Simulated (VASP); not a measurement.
A convergence study with VASP on InAs (zinc blende): one setting is varied, all else stays as given below, so the limit is that of these other settings. The cell's lengths are 1 % over those of the tabulated start and one atom is moved, so it is off equilibrium.

```
InAs
1.0
    0.00000     3.06030     3.06030
    3.06030     0.00000     3.06030
    3.06030     3.06030     0.00000
In As
1 1
Direct
  0.00000   0.00000   0.00000
  0.24010   0.25990   0.25990
```

Computed with PBE GGA, VASP's PBE PAW potentials (set 64) (plane waves; VASP 6.6.1). The tightest run used: 1000 eV cut-off, 8×8×8 Γ-centred mesh, Gaussian smearing of 0.050 eV, potentials In_d As.

Gaps are read on the run's mesh, which can miss a band edge.

Q: The settings run are ENCUT = 150; ENCUT = 200; ENCUT = 250; ENCUT = 300; ENCUT = 350; ENCUT = 400; ENCUT = 450; ENCUT = 500; ENCUT = 550; ENCUT = 600; ENCUT = 650; ENCUT = 700; ENCUT = 750; ENCUT = 800; ENCUT = 850; ENCUT = 1000. From which on does the energy per atom stay within 0.001 eV/atom of the tightest run?

A: From ENCUT = 250 on: it is off by 0.0008 there and by no more than 0.001 in any finer run, while ENCUT = 200 is off by 0.0644.
```tsv
setting	E (eV/atom)	pressure (GPa)	gap on the mesh (eV)	plane waves	difference judged (eV/atom)
ENCUT = 150	-1.7941	-123.74	0.107	259	2.0523
ENCUT = 200	-3.7820	-8.23	0.103	380	0.0644
ENCUT = 250	-3.8456	1.69	0.103	531	0.0008
ENCUT = 300	-3.8458	1.60	0.103	692	0.0005
ENCUT = 350	-3.8454	1.60	0.103	877	0.0009
ENCUT = 400	-3.8463	1.80	0.103	1056	0.0000
ENCUT = 450	-3.8465	1.85	0.103	1259	0.0002
ENCUT = 500	-3.8464	1.83	0.103	1475	0.0000
ENCUT = 550	-3.8463	1.83	0.103	1700	0.0000
ENCUT = 600	-3.8464	1.84	0.103	1930	0.0000
ENCUT = 650	-3.8464	1.85	0.103	2180	0.0000
ENCUT = 700	-3.8464	1.85	0.103	2450	0.0000
ENCUT = 750	-3.8464	1.85	0.103	2698	0.0000
ENCUT = 800	-3.8464	1.85	0.103	2964	0.0000
ENCUT = 850	-3.8464	1.85	0.103	3250	0.0000
ENCUT = 1000	-3.8463	1.85	0.103	4140	0.0000
```

Left out are rungs that failed or repeat a setting and relaxations that didn't move; long series are thinned to 24 rows.

The compound is InAs in the zinc blende structure. The cell was not relaxed at this level, it is distorted from the ideal structure.
